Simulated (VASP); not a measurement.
# Si20H3C20N in VASP: single point with PBE+D3(BJ)

Aim: the single point of Si20H3C20N with PBE+D3(BJ).

All numbers are computed with VASP 6.6.1; they aren't measurements. Logs are shortened: lines on timing, memory, paths and dates and some standing lists are left out, and cuts for length are marked.

## (1) The slab as given

The cell holds a slab with vacuum, 44 atoms: a = 6.166 Å, b = 8.720 Å, c = 21.666 Å, α = 90.00°, β = 90.00°, γ = 90.00°.

The cell was built by a generator and needn't be a form met in nature.

## (2) Single point, PBE+D3(BJ)

INCAR reads:

```
PREC = Accurate
ENCUT = 400
EDIFF = 1E-6
ISMEAR = 0
SIGMA = 0.05
LREAL = Auto
LASPH = T
NELM = 80
ALGO = Fast
ISIF = 2
LWAVE = F
LCHARG = F
GGA = PE
IVDW = 12
NBANDS = 112
ISYM = 0
```

KPOINTS reads:

```
Automatic mesh
0
Gamma
  3 2 1
```

POSCAR reads:

```
Si20H3C20N
1.0
    6.1659711319      0.0000000000      0.0000000000
    0.0000000000      8.7200000000      0.0000000000
    0.0000000000      0.0000000000     21.6659711319
Si C N H
20 20 1 3
Direct
    0.0000000000      0.0000000000      0.1153883195
    0.7500000000      0.2500000000      0.1865364243
    0.2500000000      0.2500000000      0.1865364243
    0.5000000000      0.0000000000      0.1153883195
    0.5000000000      0.0000000000      0.2576845290
    0.2500000000      0.2500000000      0.3288326337
    0.7500000000      0.2500000000      0.3288326337
    1.0000000000      0.0000000000      0.2576845290
    1.0000000000      0.0000000000      0.3999807384
    0.5000000000      0.0000000000      0.3999807384
    0.0000000000      0.5000000000      0.1153883195
    0.7500000000      0.7500000000      0.1865364243
    0.2500000000      0.7500000000      0.1865364243
    0.5000000000      0.5000000000      0.1153883195
    0.5000000000      0.5000000000      0.2576845290
    0.2500000000      0.7500000000      0.3288326337
    0.7500000000      0.7500000000      0.3288326337
    1.0000000000      0.5000000000      0.2576845290
    1.0000000000      0.5000000000      0.3999807384
    0.5000000000      0.5000000000      0.3999807384
    0.0000000000      0.3750000000      0.1865364243
    0.5000000000      0.3750000000      0.1865364243
    0.7500000000      0.1250000000      0.1153883195
    0.2500000000      0.1250000000      0.1153883195
    0.5000000000      0.3750000000      0.3288326337
    1.0000000000      0.3750000000      0.3288326337
    0.2500000000      0.1250000000      0.2576845290
    0.7500000000      0.1250000000      0.2576845290
    0.7500000000      0.1250000000      0.3999807384
    0.2500000000      0.1250000000      0.3999807384
    0.0000000000      0.8750000000      0.1865364243
    0.5000000000      0.8750000000      0.1865364243
    0.7500000000      0.6250000000      0.1153883195
    0.2500000000      0.6250000000      0.1153883195
    0.5000000000      0.8750000000      0.3288326337
    1.0000000000      0.8750000000      0.3288326337
    0.2500000000      0.6250000000      0.2576845290
    0.7500000000      0.6250000000      0.2576845290
    0.7500000000      0.6250000000      0.3999807384
    0.2500000000      0.6250000000      0.3999807384
    0.5000000000      0.5000000000      0.4839834350
    0.3862271383      0.4240201151      0.4981594697
    0.6462649124      0.4606547119      0.4981597066
    0.2500000000      0.6250000000      0.4493669392
```

Potentials or basis: VASP PAW PBE potentials, release 64 (Si, C, N, H).

Launch:

```console
$ cat potpaw_PBE.64/Si/POTCAR potpaw_PBE.64/C/POTCAR potpaw_PBE.64/N/POTCAR potpaw_PBE.64/H/POTCAR > POTCAR
$ mpirun -np 8 vasp_std > vasp.out
```

OUTCAR:

```text
PREC = Accurate
   ENCUT = 400
   EDIFF = 1E-6
   ISMEAR = 0
   LREAL = Auto
   LASPH = T
   NELM = 80
   ISIF = 2
   GGA = PE
   IVDW = 12
   ISYM = 0
 IVDW          = 12

 ion  position               nearest neighbor table
   1  0.000  0.000  0.115-  23 1.89  24 1.89  31 1.89   4 3.08   4 3.08   3 3.08   2 3.08  12 3.08
                            13 3.08   8 3.08
   2  0.750  0.250  0.187-  28 1.89  22 1.89  21 1.89  23 1.89   7 3.08   5 3.08   8 3.08  15 3.08
                            18 3.08   3 3.08   3 3.08  14 3.08   4 3.08   1 3.08  11 3.08
   3  0.250  0.250  0.187-  27 1.89  22 1.89  21 1.89  24 1.89   6 3.08   5 3.08   8 3.08  15 3.08
                            18 3.08   2 3.08   2 3.08  14 3.08   4 3.08   1 3.08  11 3.08
   4  0.500  0.000  0.115-  23 1.89  24 1.89  32 1.89   1 3.08   1 3.08   2 3.08   3 3.08  12 3.08
                            13 3.08   5 3.08
   5  0.500  0.000  0.258-  32 1.89  35 1.89  27 1.89  28 1.89  10 3.08  12 3.08  13 3.08  16 3.08
                            17 3.08   3 3.08   6 3.08   7 3.08   2 3.08   8 3.08   8 3.08   4 3.08
   6  0.250  0.250  0.329-  30 1.89  27 1.89  25 1.89  26 1.89   3 3.08   9 3.08  10 3.08  19 3.08
                            20 3.08  15 3.08  18 3.08   5 3.08   8 3.08   7 3.08   7 3.08
   7  0.750  0.250  0.329-  29 1.89  28 1.89  25 1.89  26 1.89   2 3.08   9 3.08  10 3.08  19 3.08
                            20 3.08  15 3.08  18 3.08   5 3.08   8 3.08   6 3.08   6 3.08
   8  0.000  0.000  0.258-  31 1.89  36 1.89  27 1.89  28 1.89   9 3.08  12 3.08  13 3.08  16 3.08
                            17 3.08   3 3.08   6 3.08   7 3.08   2 3.08   5 3.08   5 3.08   1 3.08
   9  0.000  0.000  0.400-  36 1.89  30 1.89  29 1.89   8 3.08  17 3.08   7 3.08   6 3.08  16 3.08
                            10 3.08  10 3.08
  10  0.500  0.000  0.400-  35 1.89  30 1.89  29 1.89   5 3.08  17 3.08   6 3.08   7 3.08  16 3.08
                             9 3.08   9 3.08
  11  0.000  0.500  0.115-  33 1.89  34 1.89  21 1.89  14 3.08  14 3.08   3 3.08  12 3.08  13 3.08
                             2 3.08  18 3.08
[... 25 lines left out ...]
  28  0.750  0.125  0.258-   2 1.89   7 1.89   5 1.89   8 1.89
  29  0.750  0.125  0.400-   7 1.89   9 1.89  10 1.89
  30  0.250  0.125  0.400-   6 1.89   9 1.89  10 1.89
  31  0.000  0.875  0.187-   8 1.89  12 1.89  13 1.89   1 1.89
  32  0.500  0.875  0.187-   5 1.89  12 1.89  13 1.89   4 1.89
  33  0.750  0.625  0.115-  11 1.89  14 1.89  12 1.89
  34  0.250  0.625  0.115-  11 1.89  14 1.89  13 1.89
  35  0.500  0.875  0.329-  10 1.89   5 1.89  16 1.89  17 1.89
  36  0.000  0.875  0.329-   9 1.89   8 1.89  16 1.89  17 1.89
  37  0.250  0.625  0.258-  13 1.89  16 1.89  15 1.89  18 1.89
  38  0.750  0.625  0.258-  12 1.89  17 1.89  15 1.89  18 1.89
  39  0.750  0.625  0.400-  17 1.89  19 1.89  20 1.89
  40  0.250  0.625  0.400-  44 1.07  16 1.89  20 1.89  19 1.89
  41  0.500  0.500  0.484-  43 1.01  42 1.01  20 1.82
  42  0.386  0.424  0.498-  41 1.01
  43  0.646  0.461  0.498-  41 1.01
  44  0.250  0.625  0.449-  40 1.07

IMPORTANT INFORMATION: All symmetrisations will be switched off!
NOSYMM: (Re-)initialisation of all symmetry stuff for point group C_1.

----------------------------------------------------------------------------------------

                                     Primitive cell

  volume of cell :    1164.9201

  direct lattice vectors                    reciprocal lattice vectors
     6.165971132  0.000000000  0.000000000     0.162180454  0.000000000  0.000000000
     0.000000000  8.720000000  0.000000000     0.000000000  0.114678899  0.000000000
     0.000000000  0.000000000 21.665971132     0.000000000  0.000000000  0.046155328

  length of vectors
     6.165971132  8.720000000 21.665971132     0.162180454  0.114678899  0.046155328

  position of ions in fractional coordinates (direct lattice)
     0.000000000  0.000000000  0.115388319
     0.750000000  0.250000000  0.186536424
     0.250000000  0.250000000  0.186536424
     0.500000000  0.000000000  0.115388319
     0.500000000  0.000000000  0.257684529
     0.250000000  0.250000000  0.328832634
[... 36 lines left out ...]
     0.646264912  0.460654712  0.498159707
     0.250000000  0.625000000  0.449366939

  ion indices of the primitive-cell ions
   primitive index   ion index
                 1           1
                 2           2
                 3           3
                 4           4
                 5           5
                 6           6
[... 36 lines left out ...]
                43          43
                44          44

----------------------------------------------------------------------------------------

 KPOINTS: Automatic mesh

Automatic generation of k-mesh.
 Grid dimensions read from file:
 generate k-points for:    3    2    1

 Generating k-lattice:

  Cartesian coordinates                     Fractional coordinates (reciprocal lattice)
     0.054060151  0.000000000  0.000000000     0.333333333  0.000000000  0.000000000
     0.000000000  0.057339450  0.000000000     0.000000000  0.500000000  0.000000000
     0.000000000  0.000000000  0.046155328     0.000000000  0.000000000  1.000000000

  Length of vectors
     0.054060151  0.057339450  0.046155328

  Shift w.r.t. Gamma in fractional coordinates (k-lattice)
     0.000000000  0.000000000  0.000000000

 Subroutine IBZKPT returns following result:
 ===========================================

 Found      4 irreducible k-points:

 Following reciprocal coordinates:
            Coordinates               Weight
  0.000000  0.000000  0.000000      1.000000
  0.333333  0.000000  0.000000      2.000000
  0.000000  0.500000  0.000000      1.000000
  0.333333  0.500000  0.000000      2.000000
   k-points           NKPTS =      4   k-points in BZ     NKDIM =      4   number of bands    NBANDS=    112
   number of dos      NEDOS =    301   number of ions     NIONS =     44
   total plane-waves  NPLWV = 345600
   dimension x,y,z NGX =    40 NGY =   60 NGZ =  144
   dimension x,y,z NGXF=    80 NGYF=  120 NGZF=  288
   ions per type =              20  20   1   3
   NGX,Y,Z   is equivalent  to a cutoff of  10.78, 11.44, 11.05 a.u.
   NGXF,Y,Z  is equivalent  to a cutoff of  21.57, 22.88, 22.10 a.u.
 SYSTEM =  unknown system
   PREC   = accura    normal or accurate (medium, high low for compatibility)
   ISTART =      0    job   : 0-new  1-cont  2-samecut
   ICHARG =      2    charge: 1-file 2-atom 10-const
   ISPIN  =      1    spin polarized calculation?
   LNONCOLLINEAR =      F non collinear calculations
   LSORBIT =      F    spin-orbit coupling
   LASPH  =      T    aspherical Exc in radial PAW
   ENCUT  =  400.0 eV  29.40 Ry    5.42 a.u.  10.06 14.22 35.33*2*pi/ulx,y,z
   NELM   =     80;   NELMIN=  2; NELMDL= -5     # of ELM steps
   EDIFF  = 0.1E-05   stopping-criterion for ELM
   LREAL  =      T    real-space projection
   EDIFFG = 0.1E-04   stopping-criterion for IOM
   NSW    =      0    number of steps for IOM
   IBRION =     -1    ionic relax: 0-MD 1-quasi-New 2-CG
   NFREE  =      0    steps in history (QN), initial steepest desc. (CG)
   ISIF   =      2    stress and relaxation
   ISYM   =      0    0-nonsym 1-usesym 2-fastsym
   POTIM  = 0.5000    time-step for ionic-motion
   TEBEG  =    0.0;   TEEND  =   0.0 temperature during run
   PSTRESS=    0.0 pullay stress
   NELECT =     168.0000    total number of electrons
   NUPDOWN=      -1.0000    fix difference up-down
   EMIN   =  10.00;   EMAX   =-10.00  energy-range for DOS
   EFERMI =   0.00;   METHOD = LEGACY
   ISMEAR =     0;   SIGMA  =   0.05  broadening in eV -4-tet -1-fermi 0-gaus
   EFERMI_NEDOS =   21; number of points for ismear=-14 and -15
   IALGO  =     68    algorithm
   IMIX   =      4    mixing-type and parameters
     AMIX     =   0.40;   BMIX     =  1.00
     AMIX_MAG =   1.60;   BMIX_MAG =  1.00
  volume/ion in A,a.u.               =      26.48       178.67
  Fermi-wavevector in a.u.,A,eV,Ry     =   0.858511  1.622351 10.028054  0.737041
  Thomas-Fermi vector in A             =   1.975727
   LORBIT       =      0    0 simple, 1 ext, 2 COOP (PROOUT), +10 PAW based schemes
   GGA     = PE    functional components
   LHFCALC =     F    Hartree Fock is set to
   AEXX    =    0.0000 exact exchange contribution
   IVDW    =    12    specifies the selected vdW correction
   LEPSILON=     F    determine dielectric tensor
   LRPA    =     F    only Hartree local field effects (RPA)
 non-spin polarized calculation
 RMM-DIIS sequential band-by-band and
 Gauss-broadening in eV      SIGMA  =   0.05
  energy-cutoff  :      400.00
  volume of cell :     1164.92
 maximum number of plane-waves:     21178
   NGX = 21   NGY = 29   NGZ = 71

 number of electron     168.0000027 magnetization

 Free energy of the ion-electron system (eV)
  ---------------------------------------------------
  ext. energy  EPLUGINS =         0.00000000
  ---------------------------------------------------
  free energy    TOTEN  =      -297.53575602 eV

  energy without entropy =     -297.51744596  energy(sigma->0) =     -297.52660099

 E-fermi :   0.1153     XC(G=0):  -5.1220

 val. band max:        0.0997118163   @ k =   0.0000   0.0000   0.0000
 cond. band min:       0.1382380589   @ k =   0.0000   0.5000   0.0000
 fundamental gap:      0.0385262426
 Fermi energy:         0.1152942937

 k-point     1 :       0.0000    0.0000    0.0000
  band No.  band energies     occupation
      1     -16.3812      2.00000
      2     -15.6083      2.00000
      3     -14.3065      2.00000
      4     -14.1584      2.00000
      5     -13.9825      2.00000
      6     -13.1884      2.00000
[... 385 lines left out ...]
     95       3.6099      0.00000
     96       3.6717      0.00000
 [bands above 96 left out]

------------------------ aborting loop because EDIFF is reached ----------------------------------------

 Edisp (eV)   -9.36756

 E8    (eV) :    -3.6103

  FORCE on cell =-STRESS in cart. coord.  units (eV):
  Direction    XX          YY          ZZ          XY          YZ          ZX
  --------------------------------------------------------------------------------------
  -------------------------------------------------------------------------------------
  Total     -12.47987   -27.29974   -18.50457     0.85609    -2.91355     0.61854
  in kB     -17.16424   -37.54681   -25.45033     1.17743    -4.00717     0.85072
  external pressure =      -26.72 kB  Pullay stress =        0.00 kB

 VOLUME and BASIS-vectors are now :
 -----------------------------------------------------------------------------
  energy-cutoff  :      400.00
  volume of cell :     1164.92
      direct lattice vectors                 reciprocal lattice vectors
     6.165971132  0.000000000  0.000000000     0.162180454  0.000000000  0.000000000
     0.000000000  8.720000000  0.000000000     0.000000000  0.114678899  0.000000000
     0.000000000  0.000000000 21.665971132     0.000000000  0.000000000  0.046155328

 POSITION                                       TOTAL-FORCE (eV/Angst)
 -----------------------------------------------------------------------------------
      0.00000      0.00000      2.50000         0.019368      2.762569      1.563253
      4.62448      2.18000      4.04149        -0.014974     -0.395372     -0.844987
      1.54149      2.18000      4.04149         0.020601     -0.427669     -0.849135
      3.08299      0.00000      2.50000        -0.032135      2.781898      1.567933
      3.08299      0.00000      5.58299        -0.027647      0.778586     -0.072995
      1.54149      2.18000      7.12448         0.024590     -0.294169      0.826037
[... 36 lines left out ...]
      3.98485      4.01691     10.79311         0.429284     -0.251348      0.496297
      1.54149      5.45000      9.73597         0.263936      2.006379      1.029992
 -----------------------------------------------------------------------------------
    total drift:                               -0.000404      0.015830      0.003350

  FREE ENERGIE OF THE ION-ELECTRON SYSTEM (eV)
  ---------------------------------------------------
  free  energy   TOTEN  =      -306.9033175889 eV

  energy  without entropy=     -306.8850075258  energy(sigma->0) =     -306.89416256
```

Run time: 3.6 min. Hardware: 8 MPI ranks of Intel Xeon Platinum 8259CL at 2.50GHz (Skylake/Cascade Lake), shared host; peak memory 0.32 GiB.

What came out:

```yaml
Free_energy: -306.9033 eV
Largest_force: 3.473 eV/Å
Band_gap_on_the_k_mesh: none (metal or under the smearing width)
Dispersion_energy_per_atom: -0.213 eV
```

Forces in eV/Å, atoms in the order of the input:
```
Si   0.019  2.763  1.563
Si  -0.015 -0.395 -0.845
Si   0.021 -0.428 -0.849
Si  -0.032  2.782  1.568
Si  -0.028  0.779 -0.073
Si   0.025 -0.294  0.826
Si  -0.011 -0.270  0.918
Si   0.022  0.712  0.038
Si  -0.269  2.953 -1.723
Si   0.278  3.076 -1.588
Si  -0.035  2.916  1.722
Si  -0.016 -0.470 -0.852
Si  -0.014 -0.400 -0.903
Si   0.074  2.918  1.722
Si   0.083  0.514  0.045
Si  -0.379  0.027  0.534
Si   0.533 -0.418  1.091
Si  -0.106  0.633  0.015
Si  -1.252  1.918 -2.280
Si   0.869  2.048  1.232
C    0.002 -0.867 -0.345
C   -0.002 -0.873 -0.398
C    0.011 -1.837 -0.407
C    0.006 -1.810 -0.426
C   -0.072 -0.670  0.245
C   -0.061 -0.711  0.163
C   -0.005 -0.085  0.028
C   -0.001 -0.107  0.026
C   -0.023 -1.924  0.279
C    0.019 -2.090  0.460
C    0.009 -0.866 -0.241
C   -0.005 -0.875 -0.248
C   -0.024 -1.922 -0.518
C   -0.030 -1.828 -0.451
C   -0.088 -1.064  0.452
C    0.077 -0.779  0.144
C    0.012 -0.121  0.417
C   -0.062 -0.063 -0.051
C    0.833 -1.043 -0.962
C   -0.599 -1.819 -1.205
N   -0.006 -1.196 -1.352
H   -0.450 -0.571  0.705
H    0.429 -0.251  0.496
H    0.264  2.006  1.030
```

Caveat: the k mesh is coarse (spacing up to 0.36 Å⁻¹), so the values aren't converged; the cutoff is under 1.25 times the usual one of these potentials, so pressure, stress and relaxed cells hold a basis-set (Pulay) error.
